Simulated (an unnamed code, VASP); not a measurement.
## Cross-check of Ni (Ni(111), 5 layers) between VASP and the unnamed code

Wanted: the spread between two codes on one cell, functional and k mesh. Of the first pair: The structure shown is the start of the unnamed-code relaxation below; VASP solves that cell, so the two are compared at the walk's first step.

Main program and level: unnamed code; plane waves, with VASP 6.6.1 beside it; PBE.

## (1) The starting structure

The cell holds 5 atoms: 5 Ni. Cell: a = 2.489 Å, b = 2.489 Å, c = 24.129 Å, α = 90.0°, β = 90.0°, γ = 60.0°. Vacuum lies along c.

As a file:

```cif
data_structure
_symmetry_space_group_name_H-M 'P 1'
_symmetry_Int_Tables_number 1
_cell_length_a 2.4890
_cell_length_b 2.4890
_cell_length_c 24.1291
_cell_angle_alpha 90.000
_cell_angle_beta 90.000
_cell_angle_gamma 60.000
_cell_volume 129.46
loop_
_atom_site_label
_atom_site_type_symbol
_atom_site_fract_x
_atom_site_fract_y
_atom_site_fract_z
_atom_site_occupancy
Ni1 Ni 0.66667 0.66667 0.33155 1
Ni2 Ni 0.00000 0.00000 0.41577 1
Ni3 Ni 0.33333 0.33333 0.50000 1
Ni4 Ni 0.66667 0.66667 0.58423 1
Ni5 Ni 0.00000 0.00000 0.66845 1
```

## (2) the unnamed code: relaxation, PBE

The unnamed code runs on its default PAW (the set named soft_2) files.

The two programs are compared at the cell with which this relaxation starts, whose forces are those of its first step.

input.yaml reads:

```yaml
crystal:
  lattice:
    - [2.4890158698, 0.0, 0.0]
    - [1.2445079349, 2.1555509736, 0.0]
    - [0.0, 0.0, 24.1290917902]
  atoms:
    - { symbol: Ni, position: [0.6666666667, 0.6666666667, 0.3315499841], spin: 0.7 }
    - { symbol: Ni, position: [0.0, 0.0, 0.4157749921], spin: 0.7 }
    - { symbol: Ni, position: [0.3333333333, 0.3333333333, 0.5], spin: 0.7 }
    - { symbol: Ni, position: [0.6666666667, 0.6666666667, 0.5842250079], spin: 0.7 }
    - { symbol: Ni, position: [0.0, 0.0, 0.6684500159], spin: 0.7 }
magnetization:
  spin_polarized: true
kpoints:
  mp_grid: { grid: [12, 12, 1] }
hamiltonian:
  xc: pbe
scf:
  occupations: { method: fermi_dirac, width: 0.1 }
  convergence: { dr2_threshold: 1.0e-08 }
efield:
  axis: 3
  dipole_correction: true
  ramp_position: 0.97
  ramp_width: 0.04
relax:
  f_tol: 0.01
  constraints: [{ sites: [2] }]
output:
  write_potential: true
  write_density: true
  volumetric_format: npy
```

Run with:

```bash
$ dft run input.yaml --threads 8 --pin off --max-ram 16384MiB --backend cpu --events-out ev --progress --plain --runs-dir out
```

Numbers of over 12 decimals in the logs are rounded to 6 here.

The program printed:

```text
Engine: dft, aarch64-unknown-linux-gnu
Pseudopotentials: kind: paw
Pseudopotential: Ni, paw, valence charge 18, recommended cutoff 420 eV (normal), Ni.paw
Functional definition: PBE
  parameter kappa = 0.804
  parameter beta = 0.066725
  exchange = pbe_x(kappa = kappa, mu = beta*pi^2/3)
  correlation = pbe_c(beta = beta)
Crystal: 5 atoms, lattice volume = 129.457 Å³
Basis set: ecut = 420 eV, 2439 PW (Γ), exchange–correlation on 36×36×324 points (8 copies of the dense FFT grid, shifted against one another)
Bands: 57, of which v1, the nominal top of the filled ones, is band 45 counted from 1 (44 counted from 0)
Symmetry: 6 space group operations
k-points: 19 of 144 (time reversal used)
Non-local potential: Ni, projectors of the file, l = 0: 3, l = 1: 2, l = 2: 3, l = 3: 1
PAW form: soft (Blöchl's): semilocal exchange-correlation on the pseudo side does not see the compensation charge
PAW one-centre angular grid: Ni, 590 points (default); XC on 64 Gauss nodes
Initial density: superposition of atomic densities (neutral atoms: chi_scale 0, normalization atom)
Starting moments: Σ|m| = 3.5 μB on 5 of 5 sites
Initial wavefunctions: pseudopotential atomic-orbital guess
Functional: x = pbe(κ = 0.804, μ = 0.219515), c = pbe(β = 0.066725)
SCF iter   1: F=—  HF=-29192.908023 eV  |F-HF|=—  |Δ(HF+E_count)|=         —  Δρ=3.43e-2 (↑1.16e-2 ↓3.43e-2)  dr2=3.45e0  dr2_m=3.35e-1  M=3.729 μB ∫|m|=3.912 μB  β_m=1.00  ethr=3.10e-3  p=-0.000 e·Å  D=-5.80e-6 V/Å  ΔV_dip=0.00 eV  dr2_dipole=1.17e-7  V_vac-E_F(+/−)=7.30/7.30 eV  ⟨swp⟩=9.3  Hψ=10288  notcnv=0  defer=34
Mixer restart at iter 1: flushing history
efield: sawtooth ramp at fractional position 0.9700 (set: `efield.ramp_position`, or a place that a band, a saddle search or an elastic batch's reference lends), width 0.0400; the density the first Hamiltonian is built on has a dipole p = -0.000 e·Å; the dipole correction subtracts the counter field D = -5.80e-6 V/Å, which shifts the + side's vacuum level by +0.00 eV against the − side's; the planar-averaged density in the ramp window peaks in size at 6.4e-6 e/Å³
preconditioner: auto → LDOS  [metal: Δε(μ)=0.029 eV  Ē_g=7.771 eV  σ=0.100 eV  W_gap=0.07  n_scr=18 (ndim 8)  ℏωp=23.1 eV  f_vac=0.529  D(μ)=9.55/eV (n_scr^D=130)]
spin=Collinear: LDOS preconditioning applied to the charge; magnetization (m = ρ↑ − ρ↓) channel mixes plain (no charge-response kernel on spin).
SCF iter   2: F=—  HF=-29193.446998 eV  |F-HF|=—  |Δ(HF+E_count)|=   5.39e-1  Δρ=1.35e-2 (↑1.35e-2 ↓1.05e-2)  dr2=5.48e-1  dr2_m=7.45e-3  M=3.654 μB ∫|m|=4.020 μB  β_m=0.31  ethr=3.10e-3  p=-0.000 e·Å  D=-1.56e-4 V/Å  ΔV_dip=0.00 eV  dr2_dipole=2.15e-5  V_vac-E_F(+/−)=6.43/6.42 eV  ⟨swp⟩=2.3  Hψ=3647  notcnv=0  defer=88
density mixer auto → msr1: a metal under ldos (density of states about μ 3.87 of a free-electron gas's, 18 screened modes)
SCF iter   3: F=—  HF=-29195.127481 eV  |F-HF|=—  |Δ(HF+E_count)|=    1.68e0  Δρ=7.29e-3 (↑7.29e-3 ↓5.76e-3)  dr2=1.49e-1  dr2_m=6.14e-3  M=3.645 μB ∫|m|=4.036 μB  β_m=0.52  ethr=6.09e-4  p=-0.000 e·Å  D=-1.50e-4 V/Å  ΔV_dip=0.00 eV  dr2_dipole=3.32e-5  V_vac-E_F(+/−)=6.00/6.00 eV  ⟨swp⟩=2.7  Hψ=3503  notcnv=0  defer=89
SCF iter   4: F=—  HF=-29197.080634 eV  |F-HF|=—  |Δ(HF+E_count)|=         —  Δρ=7.11e-3 (↑5.00e-3 ↓7.11e-3)  dr2=1.21e-1  dr2_m=3.44e-3  M=3.528 μB ∫|m|=3.999 μB  β_m=0.52  ethr=1.65e-4  p=-0.000 e·Å  D=-9.61e-5 V/Å  ΔV_dip=0.00 eV  dr2_dipole=4.73e-6  V_vac-E_F(+/−)=5.40/5.40 eV  ⟨swp⟩=2.9  Hψ=4345  notcnv=0  defer=86
SCF iter   5: F=—  HF=-29197.385151 eV  |F-HF|=—  |Δ(HF+E_count)|=   3.05e-1  Δρ=4.86e-3 (↑2.10e-3 ↓4.86e-3)  dr2=4.22e-2  dr2_m=3.81e-3  M=3.441 μB ∫|m|=3.920 μB  β_m=0.76  ethr=1.35e-4  p=-0.000 e·Å  D=-3.08e-5 V/Å  ΔV_dip=0.00 eV  dr2_dipole=9.29e-9  V_vac-E_F(+/−)=5.24/5.24 eV  ⟨swp⟩=2.2  Hψ=3493  notcnv=0  defer=91
SCF iter   6: F=—  HF=-29197.449799 eV  |F-HF|=—  |Δ(HF+E_count)|=   6.46e-2  Δρ=2.50e-3 (↑1.88e-3 ↓2.50e-3)  dr2=1.35e-2  dr2_m=9.03e-4  M=3.382 μB ∫|m|=3.864 μB  β_m=0.75  ethr=4.69e-5  p=-0.000 e·Å  D=-6.95e-5 V/Å  ΔV_dip=0.00 eV  dr2_dipole=6.13e-6  V_vac-E_F(+/−)=5.12/5.12 eV  ⟨swp⟩=2.1  Hψ=3592  notcnv=0  defer=94
SCF iter   7: F=—  HF=-29197.449038 eV  |F-HF|=—  |Δ(HF+E_count)|=   7.61e-4  Δρ=1.95e-3 (↑1.11e-3 ↓1.95e-3)  dr2=7.64e-3  dr2_m=2.85e-4  M=3.371 μB ∫|m|=3.853 μB  β_m=0.61  ethr=1.50e-5  p=0.000 e·Å  D=5.59e-5 V/Å  ΔV_dip=-0.00 eV  dr2_dipole=5.20e-6  V_vac-E_F(+/−)=5.08/5.08 eV  ⟨swp⟩=2.1  Hψ=4148  notcnv=0  defer=100
SCF iter   8: F=—  HF=-29197.447029 eV  |F-HF|=—  |Δ(HF+E_count)|=   2.01e-3  Δρ=5.66e-4 (↑3.87e-4 ↓5.66e-4)  dr2=4.75e-4  dr2_m=7.51e-5  M=3.375 μB ∫|m|=3.860 μB  β_m=0.64  ethr=8.49e-6  p=0.000 e·Å  D=2.36e-7 V/Å  ΔV_dip=-0.00 eV  dr2_dipole=4.63e-7  V_vac-E_F(+/−)=5.06/5.06 eV  ⟨swp⟩=2.3  Hψ=3648  notcnv=0  defer=100
[...]
SCF iter  11: F=—  HF=-29197.451324 eV  |F-HF|=—  |Δ(HF+E_count)|=   1.80e-9  Δρ=1.68e-6 (↑1.54e-6 ↓1.68e-6)  dr2=1.76e-8  dr2_m=1.01e-9  M=3.380 μB ∫|m|=3.865 μB  β_m=0.72  ethr=1.85e-11  p=-0.000 e·Å  D=-1.56e-6 V/Å  ΔV_dip=0.00 eV  dr2_dipole=4.69e-9  V_vac-E_F(+/−)=5.05/5.05 eV  ⟨swp⟩=3.0  Hψ=4318  notcnv=0  defer=100
SCF iter  12: F=—  HF=-29197.451324 eV  |F-HF|=—  |Δ(HF+E_count)|=  9.60e-10  Δρ=1.23e-6 (↑1.16e-6 ↓1.23e-6)  dr2=6.32e-9  dr2_m=6.72e-10  M=3.380 μB ∫|m|=3.865 μB  β_m=0.62  ethr=1.85e-11  p=0.000 e·Å  D=6.43e-7 V/Å  ΔV_dip=-0.00 eV  dr2_dipole=1.60e-9  V_vac-E_F(+/−)=5.05/5.05 eV  ⟨swp⟩=2.0  Hψ=3112  notcnv=0  defer=100
SCF iter  13: F=—  HF=-29197.451324 eV  |F-HF|=—  |Δ(HF+E_count)|=  4.37e-11  Δρ=1.54e-6 (↑3.23e-7 ↓1.54e-6)  dr2=1.35e-8  dr2_m=6.43e-10  M=3.380 μB ∫|m|=3.865 μB  β_m=0.80  ethr=7.03e-12  p=-0.000 e·Å  D=-3.15e-8 V/Å  ΔV_dip=0.00 eV  dr2_dipole=5.38e-9  V_vac-E_F(+/−)=5.05/5.05 eV  ⟨swp⟩=2.0  Hψ=3070  notcnv=0  defer=100
SCF iter  14: F=-29197.451324 eV  HF=-29197.451324 eV  |F-HF|=3.17e-9  |Δ(HF+E_count)|=  3.35e-10  Δρ=7.09e-7 (↑2.28e-7 ↓7.09e-7)  dr2=2.66e-9  dr2_m=1.09e-10  M=3.380 μB ∫|m|=3.865 μB  ethr=7.03e-12  p=-0.000 e·Å  D=-2.46e-8 V/Å  ΔV_dip=0.00 eV  dr2_dipole=6.73e-10  V_vac-E_F(+/−)=5.05/5.05 eV  ⟨swp⟩=6.7  Hψ=12170  notcnv=0
SCF 3 converged in 14 iterations: F = -29197.451324 eV  dr2 = 2.66e-9
  greatest PAW one-centre occupation: 1.001 electrons in one spin orbital (limit 2), on the Ni atom at site 0 (counted from 0), in its partial waves of l = 1
relax step   3: F+E_penalty+E_count = -29197.45132352 eV  Δ(F+E_penalty+E_count) = -1.469e-3 eV  max|allowed force component| = 3.427e-3 eV/Å  Δτ_max = 0.0163 Å  (14 SCF iters, accepted)
NSCF: frozen V_eff on 19 k-points
the band table was solved once a step of the walk had ended and its energy, with any forces and stress, was formed, with the checks that follow a solve (11119 applications of the Hamiltonian). They found nothing against the state; the energy, forces and stress were not computed again (output.eigenvalues in the input reference)
WARN: The output density's exchange-correlation potential varies sharply where the density is thin. Do not read a vacuum level from v_tot or v_xc, or from such a field of the output density. On a cell that repeats whose density bears no net charge and no dipole along the vacuum's axis use v_es (v_loc + v_h of the components); under efield.dipole_correction with no amplitude use v_es + v_field, which holds any externa [...]
SCF converged after 14 iterations
Magnetization: 3.3803 μB (46.6902 up, 43.3098 down)
Absolute magnetization: 3.8689 μB (∫|ρ↑−ρ↓|, with the PAW one-centre terms)
Spin contamination: 0.0466 ħ² per cell (⟨S²⟩ above its minimum at these occupations)
Per-site moments (μB) at R_I (Å): [(0.724788, 1.017234), (0.726176, 1.017234), (0.682936, 1.026515), (0.726174, 1.017233), (0.724783, 1.017233)]
Free energy (F): -29197.451324 eV
Harris-Foulkes:  -29197.451324 eV  (|F-HF|=3.17e-9)
Internal energy: -29197.169622 eV  (E = F + TS)
E sigma→0 (E₀):  -29197.310473 eV
Entropy (-TS):   -0.281702 eV (-56.340 meV/atom)
Fermi energy:    4.768008 eV
Dipole field:    D = -0.000043 V/Å  (p = -0.000031 e·Å, saw-weighted, corrected)
Work function:   Φ+ = 5.0522 eV   Φ− = 5.0512 eV
Levels:          The Fermi level and band energies are counted from a zero that moves with the ramp; work functions are not
--- Per-component energies (eV) ---
  E_band       = -2618.598060
  E_kinetic    = 1408.302154
  E_local      = -206943.291993  (includes V_loc(G=0)·N_el)
  E_nonlocal   = 3182.753675
  E_hartree    = 101454.570053
  E_xc         = -421.240643
  E_vxc        = -542.923837  (∫ρ·V_xc dr)
  E_paw        = -8152.213205  (= ΣΔE_a)
  E_vpaw       = -2632.587723  (= ΣTr[D̂ρ^β])
  E_aug_tail   = 0.002619  (compensation charges beyond the density's cutoff)
  E_efield     = 0.000000  (sawtooth field / dipole correction)
  E_vefield    = 0.000942  (∫n·V_field dr)
  E_ewald      = 80273.947719
  E_smearing   = -0.281702  (= −TS)
  E_closure    = -0.000000  (closes the sum)
  Σ components = -29197.451324   (vs F -29197.451324, Δ=0.00e0)
--- Forces (eV/Å), atoms counted from 1 ---
  atom   1  Ni    -0.00000000     0.00000000    -0.00296839
  atom   2  Ni    -0.00000000    -0.00000000     0.00342685
  atom   3  Ni    -0.00000000     0.00000000    -0.00002367
  atom   4  Ni    -0.00000000     0.00000000    -0.00342046
  atom   5  Ni     0.00000000    -0.00000000     0.00299257
  max |Σ_I F_I| component: 6.90e-6 eV/Å
--- Band table (eV; the first three rows and the last of 38) ---
  k-point 0 ↑: bands = [... 41 lower, 3.4832, 3.4832, 3.7221, 3.7221, 4.0111, 4.0111, 4.1279, 4.1279, ... 8 higher]
  k-point 1 ↑: bands = [... 41 lower, 3.5134, 3.5176, 3.5233, 3.6528, 3.7297, 4.0127, 4.0287, 4.1332, ... 8 higher]
  k-point 2 ↑: bands = [... 41 lower, 3.2875, 3.3637, 3.5218, 3.7428, 3.7460, 4.0142, 4.1467, 4.5607, ... 8 higher]
  k-point 18 ↓: bands = [... 41 lower, 4.7447, 4.8464, 4.8740, 4.8740, 9.7813, 9.7813, 9.9891, 10.1349, ... 8 higher]
--- Relaxed structure (3 steps of the walk, 3 accepted, 0 SCFs on fresh bases) ---
  F+E_penalty+E_count = -29197.45132352 eV   max|allowed force component| = 3.427e-3 eV/Å
  atoms:
    - { symbol: Ni, position: [0.666667, 0.666667, 0.332745] }
    - { symbol: Ni, position: [0, 0, 0.415800] }
    - { symbol: Ni, position: [0.333333, 0.333333, 0.500000] }
    - { symbol: Ni, position: [0.666667, 0.666667, 0.584200] }
    - { symbol: Ni, position: [-1.4853524677418462e-18, 0, 0.667255] }
```

Wall time 17 s (8 threads of Arm Neoverse V2, shared host); peak memory 0.71 GiB.

The column dr2 measures how far the density is from self-consistency, as an energy; F and HF (Harris–Foulkes) agree once it is small.

[end of part 1 of 2]

[Lines on the potential files, build, host, timing and source positions are cut from VASP's logs without a mark.]

[Logs are printed without paths, hosts, clocks, repeated set-up lines and the standing remarks that a program may print on its own settings, such as how far it seeks lower states.]

[Hosts, paths, dates, database ids (printed as entryN), source tags and the programs' standing remarks are cut or masked in the printed files.]

[VASP runs that did not converge can be left out without a line of their own.]
